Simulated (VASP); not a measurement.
VASP runs on CuI (space group P-3m1) share one base input (LDA (Ceperley-Alder, Perdew-Zunger), plane waves, VASP's LDA PAW potentials (set 64)) and change the settings named in each case.

### KPOINTS
```
Automatic mesh
0
Gamma
8 8 4
0 0 0
```

### POSCAR
```
CuI
1
    4.1286200000     0.0000000000     0.0000000000
   -2.0643100000     3.5754900000     0.0000000000
    0.0000000000     0.0000000000     7.4781100000
Cu I
2 2
Direct
  0.6666670000   0.3333330000   0.5899500000
  0.3333330000   0.6666670000   0.4100500000
  0.3333330000   0.6666670000   0.7547500000
  0.6666670000   0.3333330000   0.2452500000
```

**INCAR**
```
# general
SYSTEM  = CuI
PREC    = Accurate
ENCUT   = 300
LREAL   = .False.
LASPH   = .True.

# electronic loop
EDIFF   = 1E-6
NELM    = 100   # most electronic steps
ALGO    = Normal   # blocked Davidson
LMAXMIX = 4   # l cut-off of mixed one-centre charges

# smearing
ISMEAR  = 0   # Gaussian
SIGMA   = 0.01

# ions
ISIF    = 2   # forces and stress, cell fixed

# output
LWAVE   = .False.
LCHARG  = .False.
```

POTCAR, in this order: Cu I (LDA.64 set). Program: vasp_std.

```tsv
change	E(σ→0) (eV/atom)	pressure (GPa)
base run	-3.4737	-3.97
GGA = PS, POTCAR Cu I (PBE.64 set)	(withheld)	(withheld)
GGA_COMPAT = .FALSE., LNONCOLLINEAR = .TRUE., LSORBIT = .TRUE., MAGMOM = 0.0 0.0 0.0 0.0 0.0 0.0 0.0 0.0 0.0 0.0 0.0 0.0, program vasp_ncl	-3.5439	-3.80
KPOINTS 2×2×1 Γ-centred mesh	-3.2325	-1.16
LDAU = .TRUE., LDAUJ = 0 0, LDAUL = 2 -1, LDAUTYPE = 2, LDAUU = 8.0 0	-2.4468	-3.27
```

Task: Some entries are withheld; supply them.

Result: 
- GGA = PS, POTCAR Cu I (PBE.64 set), E(σ→0) (eV/atom): -3.1678
- GGA = PS, POTCAR Cu I (PBE.64 set), pressure (GPa): -2.13

Energies of different potentials or functionals have different zeros. At this cut-off the stress carries a Pulay error, which pulls relaxed volumes low.

The structure comes from a computed database's CuI entry (P-3m1); how it stands against other phases isn't given here. The cell was not relaxed at this level, and it may have been scaled.
